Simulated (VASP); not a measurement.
Here is the system:

```
KI
1.0
    5.08281     0.00000     0.00000
    0.00000     7.18818     0.00000
    0.00000     0.00000    25.41636
K I
4 4
Direct
  0.00000   0.00000   0.35893
  0.50000   0.50000   0.44403
  0.00000   0.00000   0.55597
  0.50000   0.50000   0.64107
  0.50000   0.00000   0.45141
  0.00000   0.50000   0.34902
  0.50000   0.00000   0.65098
  0.00000   0.50000   0.54859
```

These are PBE GGA, VASP's PBE PAW potentials (set 64) (plane waves; VASP 6.6.1) values and carry that method's errors. Settings: PREC = Normal, 400 eV cut-off, 4×3×1 Γ-centred mesh, Gaussian smearing of 0.050 eV, potentials K_sv I.

Unless said otherwise, spin-orbit coupling is left out, though it shifts the bands of the heavy elements here.

**Question.** Estimate the energy per atom (σ→0), band gap (on the k-mesh) with the smallest direct gap where there is one.

**Answer.** 
* **band gap (on the k-mesh)**: 3.45 eV
* **smallest direct gap (on the k-mesh)**: 3.45 eV
* **energy per atom (σ→0)**: -2.687 eV/atom

Total energies compare only between runs with the same potentials, cut-off and functional.

The cell is a thin slab with vacuum, built from KI (rock salt): (110) face.
